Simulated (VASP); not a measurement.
VASP input:

**KPOINTS**
```
Automatic mesh
0
Gamma
2 2 2
0 0 0
```

INCAR:
```
SYSTEM = Ga2Pt
PREC = Accurate
ENCUT = 400
EDIFF = 1E-6
NELM = 25
ALGO = VeryFast
LREAL = .FALSE.
LASPH = .TRUE.
ISMEAR = 1
SIGMA = 0.1
GGA = PE
LMAXMIX = 6
LWAVE = .FALSE.
LCHARG = .FALSE.
ISIF = 2
HFSCREEN = 0.2
AEXX = 0.25
LHFCALC = .TRUE.
PRECFOCK = Fast
ISYM = 3
```

File POSCAR:
```
Ga2Pt
1
    0.0000000000     2.9679200000     2.9679200000
    2.9679200000     0.0000000000     2.9679200000
    2.9679200000     2.9679200000     0.0000000000
Ga Pt
2 1
Direct
  0.7500000000   0.7500000000   0.7500000000
  0.2500000000   0.2500000000   0.2500000000
  0.0000000000   0.0000000000   0.0000000000
```

POTCAR, in this order: Ga_d Pt (PBE.64 set). Program: vasp_std.

The run wrote:

**standard output**
```
 POSCAR found type information on POSCAR GaPt
 POSCAR found :  2 types and       3 ions
 Reading from existing POTCAR
 Reading from existing POTCAR
 LDA part: xc-table for (Slater+PW92), standard interpolation
 POSCAR, INCAR and KPOINTS ok, starting setup
 WAVECAR not read
 entering main loop
       N       E                     dE             d eps       ncg     rms          rms(c)
RMM:   1    -0.324410262160E+04   -0.32441E+04   -0.17782E+04    66   0.238E+03
RMM:   2    -0.311878621981E+04    0.12532E+03   -0.30339E+03    66   0.385E+02
RMM:   3    -0.311594866057E+04    0.28376E+01   -0.48302E+02    66   0.191E+02
RMM:   4    -0.313656560336E+04   -0.20617E+02   -0.20268E+02    66   0.116E+02
RMM:   5    -0.314461696049E+04   -0.80514E+01   -0.94684E+01    66   0.870E+01
RMM:   6    -0.314786585927E+04   -0.32489E+01   -0.41436E+01    66   0.533E+01
RMM:   7    -0.314949111094E+04   -0.16253E+01   -0.23662E+01    66   0.357E+01
RMM:   8    -0.315044849625E+04   -0.95739E+00   -0.14319E+01    66   0.277E+01
RMM:   9    -0.315217506035E+04   -0.17266E+01   -0.24083E+01   213   0.222E+01
RMM:  10    -0.315190295877E+04    0.27210E+00   -0.34743E+00   210   0.106E+01
RMM:  11    -0.315187605883E+04    0.26900E-01   -0.22652E+00   210   0.833E+00
RMM:  12    -0.315185179700E+04    0.24262E-01   -0.17467E+00   204   0.861E+00    0.152E+01
RMM:  13     0.152827998068E+03    0.33047E+04   -0.58656E+01   251   0.716E+01    0.128E+01
RMM:  14     0.152755781488E+03   -0.72217E-01   -0.86384E+00   212   0.230E+01    0.523E+00
RMM:  15     0.153839538370E+03    0.10838E+01   -0.16573E+00   204   0.121E+01    0.371E+00
RMM:  16     0.154101576455E+03    0.26204E+00   -0.13316E+00   212   0.100E+01    0.181E+00
RMM:  17     0.154080017412E+03   -0.21559E-01   -0.13563E+00   216   0.101E+01    0.139E+00
RMM:  18     0.154116678566E+03    0.36661E-01   -0.12054E+00   222   0.102E+01    0.665E-01
RMM:  19     0.154104578715E+03   -0.12100E-01   -0.13559E+00   227   0.984E+00    0.481E-01
RMM:  20     0.154121036878E+03    0.16458E-01   -0.11880E+00   219   0.102E+01    0.312E-01
RMM:  21     0.154122400815E+03    0.13639E-02   -0.13315E+00   228   0.101E+01    0.152E-01
RMM:  22     0.154116444233E+03   -0.59566E-02   -0.11955E+00   223   0.102E+01    0.186E-01
RMM:  23     0.154125176741E+03    0.87325E-02   -0.13170E+00   233   0.101E+01    0.923E-02
RMM:  24     0.154118625039E+03   -0.65517E-02   -0.12120E+00   223   0.102E+01    0.129E-01
RMM:  25     0.154127881395E+03    0.92564E-02   -0.13013E+00   233   0.102E+01

 -----------------------------------------------------------------------------
|                                                                             |
|           W    W    AA    RRRRR   N    N  II  N    N   GGGG   !!!           |
|           W    W   A  A   R    R  NN   N  II  NN   N  G    G  !!!           |
|           W    W  A    A  R    R  N N  N  II  N N  N  G       !!!           |
|           W WW W  AAAAAA  RRRRR   N  N N  II  N  N N  G  GGG   !            |
|           WW  WW  A    A  R   R   N   NN  II  N   NN  G    G                |
|           W    W  A    A  R    R  N    N  II  N    N   GGGG   !!!           |
|                                                                             |
|     The electronic self-consistency was not achieved in the given           |
|     number of steps (NELM). The forces and other quantities evaluated       |
|     might not be reliable so examine the results carefully. If you find     |
|     spurious results, we suggest increasing NELM, if you were close to      |
|     convergence or switching to a different ALGO or adjusting the           |
|     density mixing parameters otherwise.                                    |
|                                                                             |
 -----------------------------------------------------------------------------

   1 F= 0.15412788E+03 E0= 0.15413476E+03  d E =-.206304E-01
```

**OUTCAR**
```
------------------------ aborting loop EDIFF was not reached (unconverged)  ----------------------------
  FORCE on cell =-STRESS in cart. coord.  units (eV):
  Direction    XX          YY          ZZ          XY          YZ          ZX
  --------------------------------------------------------------------------------------
  Total     -251.5928357   -251.5928357   -251.5928357      0.0000000      0.0000000      0.0000000
  in kB    -7709.4302875  -7709.4302875  -7709.4302875      0.0000000      0.0000000      0.0000000
  external PRESSURE =   -7709.4302875 kB  Pullay stress =       0.0000000 kB
  volume of cell :       52.29
      direct lattice vectors                 reciprocal lattice vectors
     0.000000000  2.967920000  2.967920000    -0.168468153  0.168468153  0.168468153
     2.967920000  0.000000000  2.967920000     0.168468153 -0.168468153  0.168468153
     2.967920000  2.967920000  0.000000000     0.168468153  0.168468153 -0.168468153
 POSITION                                       TOTAL-FORCE (eV/Angst)
 -----------------------------------------------------------------------------------
      4.45188      4.45188      4.45188         0.000000      0.000000      0.000000
      1.48396      1.48396      1.48396        -0.000000     -0.000000     -0.000000
      0.00000      0.00000      0.00000        -0.000000      0.000000      0.000000
 -----------------------------------------------------------------------------------
    total drift:                               -0.006240     -0.039576     -0.014647
  FREE ENERGIE OF THE ION-ELECTRON SYSTEM (eV)
  ---------------------------------------------------
  free  energy   TOTEN  =       154.1278813951 eV

  energy  without entropy=      154.1485117742  energy(sigma->0) =      154.13475819

  exchange ACFDT corr.  =        -0.14921223  see jH, gK, PRB 81, 115126
```
(Selected blocks of OUTCAR.)

Problem. Read input and log: which fault does this run have?
A. SIGMA is far too large
B. the lattice was typed in bohr, and VASP reads ångström
C. IBRION is misspelt, so VASP ignores the line and takes its default
D. a hybrid functional was run with ALGO = VeryFast

Solution. D, a hybrid functional was run with ALGO = VeryFast. The run did not converge; its last values are not results. Against the sound run, the energy per atom (σ→0) rises by 56.654 eV/atom; the pressure falls by 769.06 GPa.

To mend it, set ALGO = Normal and raise NELM to 100: the mended run needs 29 steps, more than the 25 allowed here.

The mended run (HSE06 screened hybrid, plane waves, VASP's PBE PAW potentials (set 64)) converges, and its OSZICAR ends with
```
   1 F= -.15831038E+02 E0= -.15826364E+02  d E =-.140218E-01
```

The structure comes from a computed database's Ga2Pt entry (Fm-3m); how it stands against other phases isn't given here. The cell was not relaxed at this level.
